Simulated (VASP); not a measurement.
## MnHO2 (space group Cm): computed properties

Computed with PBEsol GGA, VASP's PBE PAW potentials (set 64) (plane waves; VASP 6.6.1).

```yaml
space_group: Cm (8)
cell: a = 5.664 Å, b = 2.870 Å, c = 4.697 Å, α = 90.00°, β = 107.39°, γ = 90.00°
volume_per_atom: 9.11 Å^3/atom
band gap (over mesh and band path): 0.265 eV
smallest direct gap (over mesh and band path): 0.38 eV
cell_moment: 4.00 μB per primitive cell (4 atoms, one Mn)
band_edge_character_without_spin_orbit_coupling: indirect, Γ to Y2
band_gap_with_spin_orbit_coupling: 0.265 eV
density: 4.01 g/cm³
```

```xyz
4
Lattice="2.8320 -1.4350 0.0088 2.8320 1.4350 0.0088 -1.4181 0.0000 4.4781" Properties=species:S:1:pos:R:3 pbc="T T T"
Mn     5.5103     0.0000     0.1083
H      1.9568     0.0000     2.4350
O      2.0253     0.0000     3.5244
O      1.8936     0.0000     1.0718
```

The run has a spin-polarised start and, with one Mn per primitive cell, is ferromagnetic. Short O–H···O hydrogen bonds join the Mn–O layers, and their lengths depend on the functional. Other spin orders were not tried in this run.

The structure comes from a computed database's MnHO2 entry (Cm); how it stands against other phases isn't given here. It was relaxed first. Symmetry was kept, so distortions that lower it aren't found.
